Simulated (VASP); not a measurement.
# NaAgH2 (CuAu-ordered zincblende type (invented)) (P-4m2) in VASP: single point with PBEsol

Aim: the single point of NaAgH2 (CuAu-ordered zincblende type (invented)) with PBEsol.

All numbers are computed with VASP 6.6.1; they aren't measurements. Logs are shortened: lines on timing, memory, paths and dates and some standing lists are left out, and cuts for length are marked.

### 1 The cell of the first run

It takes space group P-4m2 (No. 115, tetragonal). The conventional cell has a = 3.319 Å, b = 3.319 Å, c = 4.694 Å, α = 90.00°, β = 90.00°, γ = 90.00°. Na (site symmetry -4m2) has 4 H at 2.03 Å within 2.7 Å. Ag (site symmetry -4m2) has 4 H at 2.03 Å within 2.7 Å. H (site symmetry 2mm) has 2 Na at 2.03 Å and 2 Ag at 2.03 Å within 2.7 Å.

### 2 Single point, PBEsol

Input file INCAR:

```
SYSTEM = NaAgH2
PREC     = Accurate       ! precision mode
ENCUT    = 520            ! plane-wave cutoff, eV
EDIFF    = 1E-6           ! SCF threshold, eV
ISMEAR   = 0              ! smearing method
SIGMA    = 0.1            ! smearing width, eV
LREAL    = .False.        ! projectors in reciprocal space
LASPH    = .True.         ! aspherical terms in the spheres
NELM     = 60             ! most SCF steps
ALGO     = Normal         ! electronic algorithm
ISIF     = 2              ! what is computed and relaxed
LWAVE    = .False.        ! write WAVECAR
LCHARG   = .False.        ! write CHGCAR
GGA      = PS             ! functional
NBANDS   = 18             ! bands
```

Input file KPOINTS:

```
regular mesh
0
Gamma
  6 6 4
  0 0 0
```

Input file POSCAR:

```
NaAgH2
1.0
    3.3189000000      0.0000000000      0.0000000000
    0.0000000000      3.3189000000      0.0000000000
    0.0000000000      0.0000000000      4.6936300000
Na Ag H
1 1 2
Direct
    0.0000000000      0.0000000000      0.0000000000
    0.5000000000      0.5000000000      0.5000000000
    0.0000000000      0.5000000000      0.2500000000
    0.5000000000      0.0000000000      0.7500000000
```

Potentials or basis: VASP PAW PBE potentials, release 64 (Na_pv, Ag, H).

Started as:

```bash
cat potpaw_PBE.64/Na_pv/POTCAR potpaw_PBE.64/Ag/POTCAR potpaw_PBE.64/H/POTCAR > POTCAR
mpirun -np 1 vasp_std > vasp.out
```

OUTCAR:

```text
SYSTEM = NaAgH2
   PREC = Accurate
   ENCUT = 520
   EDIFF = 1E-6
   ISMEAR = 0
   LREAL = .False.
   LASPH = .True.
   NELM = 60
   ISIF = 2
   GGA = PS

 ion  position               nearest neighbor table
   1  0.000  0.000  0.000-
   2  0.500  0.500  0.500-   3 2.03   4 2.03   4 2.03   3 2.03
   3  0.000  0.500  0.250-   2 2.03   2 2.03
   4  0.500  0.000  0.750-   2 2.03   2 2.03

  LATTYP: Found a simple tetragonal cell.
 ALAT       =     3.3189000000
 C/A-ratio  =     1.4142125403

  Lattice vectors:

 A1 = (   3.3189000000,   0.0000000000,   0.0000000000)
 A2 = (   0.0000000000,   3.3189000000,   0.0000000000)
 A3 = (   0.0000000000,   0.0000000000,   4.6936300000)

Analysis of symmetry for initial positions (statically):
=====================================================================
 Subroutine PRICEL returns:
 Original cell was already a primitive cell.

 Routine SETGRP: Setting up the symmetry group for a
 simple tetragonal supercell.

 Subroutine GETGRP returns: Found  8 space group operations
 (whereof  8 operations were pure point group operations)
 out of a pool of 16 trial point group operations.

The static configuration has the point symmetry D_2d.

Analysis of symmetry for dynamics (positions and initial velocities):
=====================================================================
 Subroutine PRICEL returns:
 Original cell was already a primitive cell.

 Routine SETGRP: Setting up the symmetry group for a
 simple tetragonal supercell.

 Subroutine GETGRP returns: Found  8 space group operations
 (whereof  8 operations were pure point group operations)
 out of a pool of 16 trial point group operations.

The dynamic configuration has the point symmetry D_2d.

 Subroutine INISYM returns: Found  8 space group operations
 (whereof  8 operations are pure point group operations),
 and found     1 'primitive' translations

----------------------------------------------------------------------------------------

                                     Primitive cell

  volume of cell :      51.7008

  direct lattice vectors                    reciprocal lattice vectors
     3.318900000  0.000000000  0.000000000     0.301304649  0.000000000  0.000000000
     0.000000000  3.318900000  0.000000000     0.000000000  0.301304649  0.000000000
     0.000000000  0.000000000  4.693630000     0.000000000  0.000000000  0.213054715

  length of vectors
     3.318900000  3.318900000  4.693630000     0.301304649  0.301304649  0.213054715

  position of ions in fractional coordinates (direct lattice)
     0.000000000  0.000000000  0.000000000
     0.500000000  0.500000000  0.500000000
     0.000000000  0.500000000  0.250000000
     0.500000000  0.000000000  0.750000000

  ion indices of the primitive-cell ions
   primitive index   ion index
                 1           1
                 2           2
                 3           3
                 4           4

----------------------------------------------------------------------------------------

 KPOINTS: regular mesh

Automatic generation of k-mesh.
 Grid dimensions read from file:
 generate k-points for:    6    6    4

 Generating k-lattice:

  Cartesian coordinates                     Fractional coordinates (reciprocal lattice)
     0.050217442  0.000000000  0.000000000     0.166666667  0.000000000  0.000000000
     0.000000000  0.050217442  0.000000000     0.000000000  0.166666667  0.000000000
     0.000000000  0.000000000  0.053263679     0.000000000  0.000000000  0.250000000

  Length of vectors
     0.050217442  0.050217442  0.053263679

  Shift w.r.t. Gamma in fractional coordinates (k-lattice)
     0.000000000  0.000000000  0.000000000

 Subroutine IBZKPT returns following result:
 ===========================================

 Found     30 irreducible k-points:

 Following reciprocal coordinates:
            Coordinates               Weight
  0.000000  0.000000  0.000000      1.000000
  0.166667  0.000000  0.000000      4.000000
  0.333333  0.000000  0.000000      4.000000
  0.500000  0.000000  0.000000      2.000000
  0.166667  0.166667  0.000000      4.000000
  0.333333  0.166667  0.000000      8.000000
[... 16 lines left out ...]
  0.333333  0.000000  0.500000      4.000000
  0.500000  0.000000  0.500000      2.000000
 [... further k-points ...]
   k-points           NKPTS =     30   k-points in BZ     NKDIM =     30   number of bands    NBANDS=     18
   number of dos      NEDOS =    301   number of ions     NIONS =      4
   total plane-waves  NPLWV =  28224
   dimension x,y,z NGX =    28 NGY =   28 NGZ =   36
   dimension x,y,z NGXF=    56 NGYF=   56 NGZF=   72
   ions per type =               1   1   2
   NGX,Y,Z   is equivalent  to a cutoff of  14.03, 14.03, 12.75 a.u.
   NGXF,Y,Z  is equivalent  to a cutoff of  28.05, 28.05, 25.50 a.u.
 SYSTEM =  NaAgH2
   PREC   = accura    normal or accurate (medium, high low for compatibility)
   ISTART =      0    job   : 0-new  1-cont  2-samecut
   ICHARG =      2    charge: 1-file 2-atom 10-const
   ISPIN  =      1    spin polarized calculation?
   LNONCOLLINEAR =      F non collinear calculations
   LSORBIT =      F    spin-orbit coupling
   LASPH  =      T    aspherical Exc in radial PAW
   ENCUT  =  520.0 eV  38.22 Ry    6.18 a.u.   6.17  6.17  8.73*2*pi/ulx,y,z
   NELM   =     60;   NELMIN=  2; NELMDL= -5     # of ELM steps
   EDIFF  = 0.1E-05   stopping-criterion for ELM
   LREAL  =      F    real-space projection
   EDIFFG = 0.1E-04   stopping-criterion for IOM
   NSW    =      0    number of steps for IOM
   IBRION =     -1    ionic relax: 0-MD 1-quasi-New 2-CG
   NFREE  =      0    steps in history (QN), initial steepest desc. (CG)
   ISIF   =      2    stress and relaxation
   ISYM   =      2    0-nonsym 1-usesym 2-fastsym
   POTIM  = 0.5000    time-step for ionic-motion
   TEBEG  =    0.0;   TEEND  =   0.0 temperature during run
   PSTRESS=    0.0 pullay stress
   NELECT =      20.0000    total number of electrons
   NUPDOWN=      -1.0000    fix difference up-down
   EMIN   =  10.00;   EMAX   =-10.00  energy-range for DOS
   EFERMI =   0.00;   METHOD = LEGACY
   ISMEAR =     0;   SIGMA  =   0.10  broadening in eV -4-tet -1-fermi 0-gaus
   EFERMI_NEDOS =   21; number of points for ismear=-14 and -15
   IALGO  =     38    algorithm
   IMIX   =      4    mixing-type and parameters
     AMIX     =   0.40;   BMIX     =  1.00
     AMIX_MAG =   1.60;   BMIX_MAG =  1.00
  volume/ion in A,a.u.               =      12.93        87.22
  Fermi-wavevector in a.u.,A,eV,Ry     =   1.192850  2.254159 19.359603  1.422891
  Thomas-Fermi vector in A             =   2.328878
   LORBIT       =      0    0 simple, 1 ext, 2 COOP (PROOUT), +10 PAW based schemes
   GGA     = PS    functional components
   LHFCALC =     F    Hartree Fock is set to
   AEXX    =    0.0000 exact exchange contribution
   IVDW    =     0    specifies the selected vdW correction
   LEPSILON=     F    determine dielectric tensor
   LRPA    =     F    only Hartree local field effects (RPA)
 non-spin polarized calculation
 Gauss-broadening in eV      SIGMA  =   0.10
  energy-cutoff  :      520.00
  volume of cell :       51.70
 maximum number of plane-waves:      1417
 NGX is ok and might be reduce to    28
   NGX = 13   NGY = 13   NGZ = 17

 number of electron      20.0000004 magnetization

 Free energy of the ion-electron system (eV)
  ---------------------------------------------------
  ext. energy  EPLUGINS =         0.00000000
  ---------------------------------------------------
  free energy    TOTEN  =       -11.03045797 eV

  energy without entropy =      -11.03045797  energy(sigma->0) =      -11.03045797

 E-fermi :   2.2372     XC(G=0):  -9.4135

 val. band max:        1.7586772093   @ k =   0.3333   0.3333   0.0000
 cond. band min:       2.9988241576   @ k =   0.5000   0.0000   0.5000
 fundamental gap:      1.2401469483
 Fermi energy:         2.2371967971

 k-point     1 :       0.0000    0.0000    0.0000
  band No.  band energies     occupation
      1     -20.5954      2.00000
      2     -20.5845      2.00000
      3     -20.5845      2.00000
      4      -4.3441      2.00000
      5      -2.7202      2.00000
      6      -1.7604      2.00000
[... 10 lines left out ...]
     17      17.7886      0.00000
     18      17.7888      0.00000

 k-point     2 :       0.1667    0.0000    0.0000
  band No.  band energies     occupation
      1     -20.6051      2.00000
      2     -20.5919      2.00000
      3     -20.5830      2.00000
      4      -4.0154      2.00000
      5      -2.6553      2.00000
      6      -1.6732      2.00000
[... 10 lines left out ...]
     17      16.3287      0.00000
     18      17.2324      0.00000

 k-point     3 :       0.3333    0.0000    0.0000
  band No.  band energies     occupation
      1     -20.6441      2.00000
      2     -20.5867      2.00000
      3     -20.5800      2.00000
      4      -3.2843      2.00000
      5      -2.6331      2.00000
      6      -1.5963      2.00000
[... 10 lines left out ...]
     17      15.5063      0.00000
     18      17.3942      0.00000

 k-point     4 :       0.5000    0.0000    0.0000
  band No.  band energies     occupation
      1     -20.6636      2.00000
      2     -20.5840      2.00000
      3     -20.5785      2.00000
      4      -2.8671      2.00000
      5      -2.7433      2.00000
      6      -1.5286      2.00000
[... 375 lines left out ...]
      4      -3.1237      2.00000
      5      -3.0062      2.00000
      6      -1.5015      2.00000
[... 10 lines left out ...]
     17      14.7172      0.00000
     18      15.4724      0.00000

 k-point    23 :       0.3333    0.0000    0.5000
  band No.  band energies     occupation
      1     -20.6435      2.00000
      2     -20.5888      2.00000
      3     -20.5799      2.00000
      4      -2.9247      2.00000
      5      -2.7859      2.00000
      6      -1.3051      2.00000
[... 10 lines left out ...]
     17      15.3967      0.00000
     18      16.2006      0.00000

 k-point    24 :       0.5000    0.0000    0.5000
  band No.  band energies     occupation
      1     -20.6627      2.00000
      2     -20.5856      2.00000
      3     -20.5783      2.00000
      4      -2.9215      2.00000
      5      -2.7130      2.00000
      6      -1.2605      2.00000
[... 10 lines left out ...]
     17      15.9853      0.00000
     18      16.5355      0.00000

 [... further k-points ...]
[... 5 lines left out ...]
  --------------------------------------------------------------------------------------
  -------------------------------------------------------------------------------------
  Total       -0.5780296     -0.5780296     -0.3070705      0.0000000      0.0000000      0.0000000
  in kB      -17.9128002    -17.9128002     -9.5159349      0.0000000      0.0000000      0.0000000
  external PRESSURE =     -15.1138451 kB  Pullay stress =       0.0000000 kB

 VOLUME and BASIS-vectors are now :
 -----------------------------------------------------------------------------
  energy-cutoff  :      520.00
  volume of cell :       51.70
      direct lattice vectors                 reciprocal lattice vectors
     3.318900000  0.000000000  0.000000000     0.301304649  0.000000000  0.000000000
     0.000000000  3.318900000  0.000000000     0.000000000  0.301304649  0.000000000
     0.000000000  0.000000000  4.693630000     0.000000000  0.000000000  0.213054715

 POSITION                                       TOTAL-FORCE (eV/Angst)
 -----------------------------------------------------------------------------------
      0.00000      0.00000      0.00000        -0.000000     -0.000000      0.000000
      1.65945      1.65945      2.34681         0.000000      0.000000      0.000000
      0.00000      1.65945      1.17341         0.000000     -0.000000      1.078192
      1.65945      0.00000      3.52022         0.000000     -0.000000     -1.078192
 -----------------------------------------------------------------------------------
    total drift:                                0.000000      0.000000      0.000000

  FREE ENERGIE OF THE ION-ELECTRON SYSTEM (eV)
  ---------------------------------------------------
  free  energy   TOTEN  =       -11.0304579687 eV

  energy  without entropy=      -11.0304579687  energy(sigma->0) =      -11.03045797
```

It took 12 s on 1 thread of Intel Xeon 6975P-C (Granite Rapids), shared host; peak memory 0.18 GiB.

What came out:

```yaml
Free_energy: -11.0305 eV
Pressure: -1.5 GPa
Largest_force: 1.078 eV/Å
Band_gap_on_the_k_mesh: 1.24 eV (least direct gap 2.33 eV)
```

Forces on the atoms (eV/Å):
```
Na   0.000  0.000  0.000
Ag   0.000  0.000  0.000
H    0.000  0.000  1.078
H    0.000  0.000 -1.078
```

Stress tensor (GPa, compression positive):
```
-1.79  0.00  0.00
 0.00 -1.79  0.00
 0.00  0.00 -0.95
```

Caveat: the PAW data sets were made with another functional, which shifts forces and pressure a little.
